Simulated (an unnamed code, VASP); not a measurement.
# TePtSe: VASP beside the unnamed code, part 2 of 3

Wanted: the spread between two codes on one cell, functional and k mesh. The cell is taken from a series of runs on this material, whose earlier steps may have relaxed, scaled, displaced or heated it; both programs get it as it stands.

VASP 6.6.1 and the unnamed code.

So far: Set-up; the unnamed code: zone-centre phonons, PBEsol, pair 1.

### 3. VASP: zone-centre phonons, PBEsol, pair 1

Level of this step: PBEsol; plane waves and PAW (Pt, Se, Te) (VASP).

The same cell, functional and mesh now go to VASP, with its own data sets.

Lines of VASP's logs that name or quote its potential files are left out.

INCAR reads:

```
SYSTEM = TePtSe
PREC = Accurate
ENCUT = 500
EDIFF = 1E-08
NELM = 120
ISMEAR = 0
SIGMA = 0.01
LREAL = .FALSE.
ALGO = Normal
GGA = PS
NBANDS = 17
LASPH = .TRUE.
LORBIT = 11
LWAVE = .FALSE.
LCHARG = .FALSE.
ISIF = 2
IBRION = 8
GGA_COMPAT = .FALSE.
EFERMI = MIDGAP
NELMDL = -8
KPAR = 2
```

POSCAR reads:

```
TePtSe
1.0
    3.9942083623      0.0000000000      0.0000000000
   -1.9971041812      3.3260441441      0.0000000000
    0.0000000000      0.0000000000     30.0000000000
Pt Se Te
1 1 1
Direct
    0.0006752853      0.0013505705      0.3334639520
    0.3367629672      0.6735259344      0.3747088213
    0.6625617476      0.3251234950      0.2884938934
```

KPOINTS reads:

```
Automatic mesh
0
Gamma
9 9 1
0 0 0
```

The projector-augmented-wave data sets are Pt, Se and Te (PBE family, release 64).

On the command line:

```sh
$ mpirun -np 2 vasp_std
```

Numbers of over 12 decimals in the logs are rounded to 6 here.

What it wrote:

```text
[banner, memory and clock lines left out]
running    2 mpi-ranks, on    1 nodes
 distrk:  each k-point on    1 cores,    2 groups
 distr:  one band on    1 cores,    1 groups

 POSCAR found type information on POSCAR PtSeTe
 POSCAR found :  3 types and       3 ions
|                                                                             |
|               ----> ADVICE to this user running VASP <----                  |
|                                                                             |
|     You enforced a specific xc type in the INCAR file but a different       |
|     [... a line on the potential file left out ...]
|     I HOPE YOU KNOW WHAT YOU ARE DOING!                                     |
|                                                                             |

 LDA part: xc-table for (Slater+PW92), standard interpolation
 POSCAR, INCAR and KPOINTS ok, starting setup
 FFT: planning ... GRIDC
 FFT: planning ... GRID_SOFT
 FFT: planning ... GRID
 WAVECAR not read
 entering main loop
       N       E                     dE             d eps       ncg     rms          rms(c)
DAV:   1     0.166687709850E+03    0.16669E+03   -0.62940E+03   850   0.851E+02
DAV:   2     0.379786795793E+01   -0.16289E+03   -0.15507E+03  1462   0.151E+02
DAV:   3    -0.157105958495E+02   -0.19508E+02   -0.19382E+02  1058   0.663E+01
DAV:   4    -0.160343749102E+02   -0.32378E+00   -0.32333E+00  1147   0.104E+01
DAV:   5    -0.160418807783E+02   -0.75059E-02   -0.75054E-02  1360   0.149E+00
DAV:   6    -0.160419750256E+02   -0.94247E-04   -0.94247E-04  1186   0.129E-01
DAV:   7    -0.160419765460E+02   -0.15204E-05   -0.15203E-05  1353   0.177E-02
DAV:   8    -0.160419765656E+02   -0.19648E-07   -0.19576E-07  1170   0.172E-03    0.121E+01
DAV:   9    -0.154547223488E+02    0.58725E+00   -0.43407E+00  1123   0.183E+01    0.760E+00
DAV:  10    -0.153172443023E+02    0.13748E+00   -0.12779E+00  1046   0.104E+01    0.300E+00
DAV:  11    -0.152591506076E+02    0.58094E-01   -0.12025E-01  1185   0.317E+00    0.724E-01
DAV:  12    -0.152543669923E+02    0.47836E-02   -0.32013E-02  1191   0.140E+00    0.228E-01
DAV:  13    -0.152544785186E+02   -0.11153E-03   -0.18619E-03  1188   0.292E-01    0.170E-01
DAV:  14    -0.152545890932E+02   -0.11057E-03   -0.32623E-04  1155   0.117E-01    0.576E-02
[...]
DAV:  25    -0.152546871291E+02   -0.53282E-06   -0.61986E-09  1019   0.455E-04    0.282E-04
DAV:  26    -0.152546877397E+02   -0.61062E-06   -0.58228E-09   926   0.329E-04    0.152E-04
DAV:  27    -0.152546879112E+02   -0.17153E-06   -0.34675E-09   964   0.279E-04    0.103E-04
DAV:  28    -0.152546881276E+02   -0.21640E-06   -0.14344E-09   854   0.130E-04    0.386E-05
DAV:  29    -0.152546882218E+02   -0.94159E-07   -0.19062E-10   891   0.719E-05    0.392E-05
DAV:  30    -0.152546882533E+02   -0.31544E-07    0.38160E-10   887   0.408E-05    0.112E-05
DAV:  31    -0.152546882702E+02   -0.16929E-07    0.46419E-10   874   0.240E-05    0.126E-05
DAV:  32    -0.152546882743E+02   -0.40634E-08    0.53807E-10   901   0.136E-05
   1 F= -.15254688E+02 E0= -.15254688E+02  d E =0.000000E+00
 Linear response reoptimize wavefunctions to high precision
DAV:   1    -0.152546882768E+02   -0.25275E-08    0.54106E-10   881   0.103E-05
DAV:   2    -0.152546882768E+02    0.13642E-10    0.55002E-10   953   0.179E-06
 Linear response DOF=           9
 Linear response progress:
  Degree of freedom:   1/  9
       N       E                     dE             d eps       ncg     rms          rms(c)
RMM:   1    -0.255352500452E+00   -0.25535E+00   -0.25461E-01  2578   0.330E+00
RMM:   2    -0.249387220138E+00    0.59653E-02   -0.74111E-03  2123   0.509E-01    0.195E-01
RMM:   3    -0.249224169587E+00    0.16305E-03   -0.39916E-04  2116   0.123E-01    0.118E-01
RMM:   4    -0.249647667113E+00   -0.42350E-03   -0.63738E-04  2212   0.137E-01    0.201E-02
RMM:   5    -0.249607196255E+00    0.40471E-04   -0.39347E-05  2246   0.389E-02    0.918E-03
[...]
first order change of Fermi-energy   0.23839E+00
 force on displaced ion       1 direction 3 :   0.000  -0.504 -14.655
 Linear response progress:
  Degree of freedom:   4/  9
       N       E                     dE             d eps       ncg     rms          rms(c)
RMM:   1    -0.778636983035E-01   -0.77864E-01    0.66781E-02  3303   0.148E+00
RMM:   2    -0.770082717491E-01    0.85543E-03   -0.25694E-03  2193   0.260E-01    0.103E-01
RMM:   3    -0.769697108236E-01    0.38561E-04   -0.11986E-04  2288   0.555E-02    0.577E-02
RMM:   4    -0.769779875360E-01   -0.82767E-05   -0.33840E-05  2368   0.342E-02    0.625E-03
RMM:   5    -0.769715339346E-01    0.64536E-05   -0.10952E-06  2480   0.629E-03    0.221E-03
RMM:   6    -0.769665953995E-01    0.49385E-05   -0.18752E-07  2501   0.221E-03    0.426E-04
RMM:   7    -0.769669377594E-01   -0.34236E-06   -0.21785E-08  2522   0.644E-04    0.228E-04
RMM:   8    -0.769673710892E-01   -0.43333E-06   -0.15628E-08  2513   0.345E-04    0.793E-05
RMM:   9    -0.769674878456E-01   -0.11676E-06   -0.14341E-08  2520   0.130E-04    0.336E-05
RMM:  10    -0.769674696950E-01    0.18151E-07   -0.10651E-08  2448   0.740E-05    0.104E-05
RMM:  11    -0.769674841771E-01   -0.14482E-07    0.49079E-09  2574   0.251E-05    0.533E-06
[...]
RMM:   5    -0.109912087683E+00   -0.18899E-04   -0.58271E-06  1522   0.132E-02    0.738E-03
RMM:   6    -0.109923790067E+00   -0.11702E-04   -0.10315E-06  1514   0.477E-03    0.305E-03
RMM:   7    -0.109930055566E+00   -0.62655E-05   -0.18527E-07  1527   0.230E-03    0.120E-03
RMM:   8    -0.109928799959E+00    0.12556E-05   -0.83960E-08  1523   0.147E-03    0.533E-04
RMM:   9    -0.109930579557E+00   -0.17796E-05   -0.18048E-08  1530   0.418E-04    0.314E-04
RMM:  10    -0.109932990908E+00   -0.24114E-05   -0.13154E-08  1506   0.366E-04    0.176E-04
RMM:  11    -0.109935337387E+00   -0.23465E-05   -0.18785E-08  1508   0.327E-04    0.813E-05
RMM:  12    -0.109937000543E+00   -0.16632E-05    0.88882E-09  1603   0.380E-04    0.879E-05
RMM:  13    -0.109937185685E+00   -0.18514E-06   -0.19464E-07  1640   0.189E-04    0.555E-05
RMM:  14    -0.109937288945E+00   -0.10326E-06   -0.25906E-08  1623   0.768E-05    0.177E-05
RMM:  15    -0.109937299563E+00   -0.10618E-07   -0.48175E-08  1620   0.630E-05    0.151E-05
RMM:  16    -0.109937315780E+00   -0.16217E-07   -0.52876E-08  1654   0.471E-05    0.349E-06
RMM:  17    -0.109937344893E+00   -0.29113E-07   -0.14513E-08  1587   0.290E-05    0.511E-06
RMM:  18    -0.109937353220E+00   -0.83262E-08    0.42312E-09  1557   0.210E-05    0.198E-06
 first order change of Fermi-energy  -0.95250E-01
 force on displaced ion       2 direction 3 :   0.000  -0.142  -8.706
 Linear response progress:
  Degree of freedom:   7/  9
       N       E                     dE             d eps       ncg     rms          rms(c)
RMM:   1    -0.419578249286E-01   -0.41958E-01    0.35798E-02  3451   0.105E+00
RMM:   2    -0.415156241712E-01    0.44220E-03   -0.19904E-03  2343   0.225E-01    0.924E-02
RMM:   3    -0.414529393919E-01    0.62685E-04   -0.99581E-05  2259   0.567E-02    0.602E-02
RMM:   4    -0.413958714766E-01    0.57068E-04   -0.26282E-05  2383   0.305E-02    0.942E-03
RMM:   5    -0.413865559499E-01    0.93155E-05   -0.10917E-06  2474   0.665E-03    0.443E-03
RMM:   6    -0.413806404789E-01    0.59155E-05   -0.23818E-07  2480   0.261E-03    0.145E-03
RMM:   7    -0.413802979226E-01    0.34256E-06   -0.44009E-08  2520   0.746E-04    0.714E-04
RMM:   8    -0.413802522728E-01    0.45650E-07   -0.48701E-08  2523   0.329E-04    0.326E-04
RMM:   9    -0.413802325273E-01    0.19745E-07   -0.10065E-08  2497   0.138E-04    0.767E-05
RMM:  10    -0.413802425374E-01   -0.10010E-07    0.19142E-08  2502   0.667E-05    0.116E-05
RMM:  11    -0.413802630689E-01   -0.20532E-07   -0.19778E-08  2570   0.219E-05    0.542E-06
RMM:  12    -0.413802872776E-01   -0.24209E-07   -0.80013E-09  2477   0.127E-05    0.220E-06
RMM:  13    -0.413802882004E-01   -0.92278E-09   -0.84579E-09  2454   0.658E-06    0.433E-07
 first order change of Fermi-energy  -0.84581E-03
 force on displaced ion       3 direction 1 :  -8.123   0.001   0.000
 Linear response progress:
  Degree of freedom:   8/  9
       N       E                     dE             d eps       ncg     rms          rms(c)
RMM:   1    -0.413767638160E-01   -0.41377E-01    0.32565E-02  2101   0.105E+00
RMM:   2    -0.408941205433E-01    0.48264E-03   -0.19233E-03  1428   0.221E-01    0.907E-02
RMM:   3    -0.408306930758E-01    0.63427E-04   -0.95637E-05  1380   0.555E-02    0.586E-02
RMM:   4    -0.407712881899E-01    0.59405E-04   -0.25953E-05  1440   0.299E-02    0.928E-03
RMM:   5    -0.407620469463E-01    0.92412E-05   -0.15365E-06  1516   0.759E-03    0.430E-03
RMM:   6    -0.407582205182E-01    0.38264E-05   -0.38126E-07  1511   0.319E-03    0.250E-03
RMM:   7    -0.407558202245E-01    0.24003E-05   -0.56280E-08  1524   0.146E-03    0.998E-04
RMM:   8    -0.407557319206E-01    0.88304E-07   -0.12505E-08  1534   0.612E-04    0.407E-04
RMM:   9    -0.407556795926E-01    0.52328E-07    0.18414E-09  1544   0.238E-04    0.160E-04
RMM:  10    -0.407556247083E-01    0.54884E-07   -0.88844E-09  1542   0.722E-05    0.601E-05
RMM:  11    -0.407556436416E-01   -0.18933E-07   -0.11779E-08  1516   0.555E-05    0.911E-06
RMM:  12    -0.407556611765E-01   -0.17535E-07   -0.49949E-09  1577   0.200E-05    0.620E-06
RMM:  13    -0.407556774011E-01   -0.16225E-07    0.52921E-09  1535   0.136E-05    0.217E-06
RMM:  14    -0.407556795441E-01   -0.21430E-08   -0.68753E-09  1524   0.947E-06    0.171E-06
 first order change of Fermi-energy  -0.55141E+00
 force on displaced ion       3 direction 2 :   0.000  -8.467  -0.223
 Linear response progress:
  Degree of freedom:   9/  9
       N       E                     dE             d eps       ncg     rms          rms(c)
RMM:   1    -0.768368286361E-01   -0.76837E-01    0.26796E-02  2006   0.103E+00
RMM:   2    -0.757249156916E-01    0.11119E-02   -0.14650E-03  1400   0.210E-01    0.147E-01
RMM:   3    -0.755240921450E-01    0.20082E-03   -0.13089E-04  1468   0.586E-02    0.992E-02
RMM:   4    -0.753821270989E-01    0.14197E-03   -0.11137E-04  1537   0.500E-02    0.195E-02
RMM:   5    -0.753931579137E-01   -0.11031E-04   -0.10119E-05  1517   0.170E-02    0.125E-02
RMM:   6    -0.754069483319E-01   -0.13790E-04   -0.25406E-06  1522   0.710E-03    0.424E-03
RMM:   7    -0.754110475788E-01   -0.40992E-05   -0.33526E-07  1529   0.312E-03    0.180E-03
RMM:   8    -0.754109530728E-01    0.94506E-07   -0.14060E-07  1533   0.202E-03    0.107E-03
RMM:   9    -0.754130404559E-01   -0.20874E-05   -0.29471E-08  1545   0.614E-04    0.775E-04
RMM:  10    -0.754146295430E-01   -0.15891E-05   -0.19113E-08  1528   0.362E-04    0.505E-04
RMM:  11    -0.754192770812E-01   -0.46475E-05   -0.84798E-08  1559   0.685E-04    0.168E-04
RMM:  12    -0.754209385001E-01   -0.16614E-05   -0.12486E-07  1608   0.374E-04    0.236E-04
RMM:  13    -0.754217060745E-01   -0.76757E-06   -0.16441E-09  1607   0.262E-04    0.571E-05
RMM:  14    -0.754217801879E-01   -0.74113E-07   -0.38397E-07  1637   0.106E-04    0.343E-05
RMM:  15    -0.754218236915E-01   -0.43504E-07   -0.32433E-07  1658   0.129E-04    0.319E-05
RMM:  16    -0.754218414567E-01   -0.17765E-07   -0.28878E-07  1658   0.549E-05    0.263E-05
RMM:  17    -0.754218945458E-01   -0.53089E-07   -0.10090E-07  1677   0.462E-05    0.471E-06
RMM:  18    -0.754219123932E-01   -0.17847E-07   -0.47681E-08  1623   0.272E-05    0.737E-06
RMM:  19    -0.754219253094E-01   -0.12916E-07   -0.11572E-08  1522   0.157E-05    0.293E-06
RMM:  20    -0.754219314453E-01   -0.61359E-08    0.13318E-08  1485   0.104E-05    0.179E-06
 first order change of Fermi-energy  -0.17420E+00
 force on displaced ion       3 direction 3 :   0.000  -0.225  -9.683
 Linear response finished
```

From OUTCAR (step 3):

```text
ion  position               nearest neighbor table
   1  0.001  0.001  0.333-   2 2.56   2 2.59   2 2.59   3 2.62   3 2.64   3 2.64
   2  0.337  0.674  0.375-   1 2.56   1 2.59   1 2.59
   3  0.663  0.325  0.288-   1 2.62   1 2.64   1 2.64

  LATTYP: Found a base centered orthorhombic cell.
 ALAT       =     3.9942083623
 B/A-ratio  =     1.6654334689
 C/A-ratio  =     7.5108750668

 Subroutine GETGRP returns: Found  2 space group operations
 (whereof  2 operations were pure point group operations)

The static configuration has the point symmetry C_1h.

 Found     25 irreducible k-points:

   k-points           NKPTS =     25   k-points in BZ     NKDIM =     25   number of bands    NBANDS=     17

   dimension x,y,z NGX =    30 NGY =   28 NGZ =  224
   dimension x,y,z NGXF=    60 NGYF=   56 NGZF=  448

   ENCUT  =  500.0 eV  36.75 Ry    6.06 a.u.   7.28  7.07 54.70*2*pi/ulx,y,z

   NELECT =      22.0000    total number of electrons

 k-points in reciprocal lattice and weights: Automatic mesh
   0.00000000  0.00000000  0.00000000       0.012
   0.11111111  0.00000000  0.00000000       0.049
   0.22222222 -0.00000000  0.00000000       0.049
   0.33333333 -0.00000000  0.00000000       0.049
   0.44444444 -0.00000000  0.00000000       0.049
   0.00000000  0.11111111  0.00000000       0.025
   0.11111111  0.11111111  0.00000000       0.049
   0.22222222  0.11111111  0.00000000       0.049
   0.33333333  0.11111111  0.00000000       0.049
[...]
0.00000000  0.44444444  0.00000000       0.025
   0.11111111  0.44444444  0.00000000       0.025

 average (electrostatic) potential at core
       1 -77.2972       2 -61.2529       3 -97.4801

  Total       -2.1758944     -0.5880636     -0.0121426      0.0000000     -0.0014092      0.0000000
  in kB       -8.7471873     -2.3640404     -0.0488137      0.0000000     -0.0056649      0.0000000
  external PRESSURE =      -3.7200138 kB  Pullay stress =       0.0000000 kB

  energy-cutoff  :      500.00
  volume of cell :      398.55
      direct lattice vectors                 reciprocal lattice vectors
     3.994208362  0.000000000  0.000000000     0.250362502  0.150328732  0.000000000
    -1.997104181  3.326044144  0.000000000     0.000000000  0.300657465  0.000000000
     0.000000000  0.000000000 30.000000000     0.000000000  0.000000000  0.033333333

 POSITION                                       TOTAL-FORCE (eV/Angst)
 -----------------------------------------------------------------------------------
      0.00000      0.00449     10.00392         0.000000     -0.001179     -0.002900
     -0.00000      2.24018     11.24126         0.000000     -0.000187      0.002714
      1.99710      1.08138      8.65482        -0.000000      0.001366      0.000187
 -----------------------------------------------------------------------------------
    total drift:                                0.000002      0.000141     -0.000397

 Eigenvectors and eigenvalues of the dynamical matrix
 ----------------------------------------------------

   1 f  =    6.159276 THz    38.699872 2PiTHz  205.451329 cm-1    25.472707 meV
             X         Y         Z           dx          dy          dz
      0.000000  0.004492 10.003919     0.000000   -0.162956   -0.637729
     -0.000000  2.240177 11.241265    -0.000000    0.137557    0.692671
      1.997104  1.081375  8.654817    -0.000000    0.093235    0.243596

   2 f  =    5.739225 THz    36.060614 2PiTHz  191.439940 cm-1    23.735517 meV
             X         Y         Z           dx          dy          dz
      0.000000  0.004492 10.003919    -0.000000    0.680207   -0.131182
     -0.000000  2.240177 11.241265     0.000000   -0.568551    0.204752
      1.997104  1.081375  8.654817     0.000000   -0.393618    0.001094

   3 f  =    5.508187 THz    34.608959 2PiTHz  183.733337 cm-1    22.780020 meV
             X         Y         Z           dx          dy          dz
      0.000000  0.004492 10.003919    -0.712409   -0.000000    0.000000
     -0.000000  2.240177 11.241265     0.518887    0.000000   -0.000000
      1.997104  1.081375  8.654817     0.472471    0.000000    0.000000

   4 f  =    5.115695 THz    32.142860 2PiTHz  170.641221 cm-1    21.156805 meV
             X         Y         Z           dx          dy          dz
      0.000000  0.004492 10.003919    -0.000000   -0.041024    0.300254
     -0.000000  2.240177 11.241265     0.000000    0.078503    0.529836
      1.997104  1.081375  8.654817     0.000000   -0.010932   -0.788134

   5 f  =    4.559982 THz    28.651212 2PiTHz  152.104626 cm-1    18.858562 meV
             X         Y         Z           dx          dy          dz
      0.000000  0.004492 10.003919    -0.000000    0.153225   -0.015353
     -0.000000  2.240177 11.241265    -0.000000    0.674559   -0.030254
      1.997104  1.081375  8.654817     0.000000   -0.720063    0.043014

   6 f  =    4.375411 THz    27.491518 2PiTHz  145.947998 cm-1    18.095237 meV
             X         Y         Z           dx          dy          dz
      0.000000  0.004492 10.003919     0.083064    0.000000   -0.000000
     -0.000000  2.240177 11.241265     0.730879    0.000000   -0.000000
      1.997104  1.081375  8.654817    -0.677434   -0.000000    0.000000

   7 f/i=    0.000623 THz     0.003913 2PiTHz    0.020771 cm-1     0.002575 meV
             X         Y         Z           dx          dy          dz
      0.000000  0.004492 10.003919    -0.000000   -0.486451   -0.498999
     -0.000000  2.240177 11.241265    -0.000000   -0.309487   -0.317491
      1.997104  1.081375  8.654817    -0.000000   -0.393572   -0.403588

   8 f/i=    0.000738 THz     0.004636 2PiTHz    0.024612 cm-1     0.003052 meV
             X         Y         Z           dx          dy          dz
      0.000000  0.004492 10.003919     0.000000    0.498967   -0.486524
     -0.000000  2.240177 11.241265     0.000000    0.317574   -0.309581
      1.997104  1.081375  8.654817     0.000000    0.403562   -0.393409

   9 f/i=    0.000854 THz     0.005364 2PiTHz    0.028479 cm-1     0.003531 meV
             X         Y         Z           dx          dy          dz
      0.000000  0.004492 10.003919     0.696831   -0.000000    0.000000
     -0.000000  2.240177 11.241265     0.443364   -0.000000    0.000000
      1.997104  1.081375  8.654817     0.563786   -0.000000    0.000000

 ELASTIC MODULI CONTR FROM IONIC RELAXATION (kBar)
 Direction    XX          YY          ZZ          XY          YZ          ZX
 --------------------------------------------------------------------------------
 XX        -126.9240    -75.7389   -123.1767      0.0000     50.3726     -0.0000
 YY         -75.7389   -149.3590   -128.0829      0.0000    -69.6088      0.0000
 ZZ        -123.1767   -128.0829   -149.4090      0.0000     -1.6159      0.0000
 XY           0.0000      0.0000      0.0000    -28.3964      0.0000     51.1869
 YZ          50.3726    -69.6088     -1.6159      0.0000   -119.5965      0.0000
 ZX          -0.0000      0.0000      0.0000     51.1869      0.0000    -95.5595
 --------------------------------------------------------------------------------
```

### 4. Differences

Known differences besides the potentials themselves: fixed occupations in the unnamed code, narrow Gaussian smearing in VASP; the unnamed code cuts the interaction across the vacuum, VASP repeats the sheet without a dipole correction; the data sets hold 50 valence electrons in the unnamed code (on its PAW soft_1 files) and 22 in VASP; the cutoff is 420 eV in the unnamed code and 500 eV in VASP; the unnamed code makes its cores anew for this functional, VASP keeps those of its PBE data sets. Total energies have different zeros and are not compared.

Compared:

```tsv
quantity	unnamed code	VASP	difference
optical mode 1 (cm⁻¹)	145.8	145.9	-0.12 %
optical mode 2 (cm⁻¹)	152.0	152.1	-0.07 %
optical mode 3 (cm⁻¹)	170.2	170.6	-0.28 %
optical mode 4 (cm⁻¹)	183.2	183.7	-0.27 %
optical mode 5 (cm⁻¹)	191.0	191.4	-0.22 %
optical mode 6 (cm⁻¹)	205.1	205.5	-0.20 %
```

Modes are paired by rising frequency, not by their patterns, so a pair may set unlike modes beside each other; they are those without the splitting of longitudinal modes. Where the cell holds vacuum, a pressure given here is an average over it and none of the material.

[end of part 2 of 3]

[Lines on the potential files, build, host, timing and source positions are cut from VASP's logs without a mark.]

[Logs are printed without paths, hosts, clocks, repeated set-up lines and the standing remarks that a program may print on its own settings, such as how far it seeks lower states.]

[Hosts, paths, dates, database ids (printed as entryN), source tags and the programs' standing remarks are cut or masked in the printed files.]

[VASP runs that did not converge can be left out without a line of their own.]
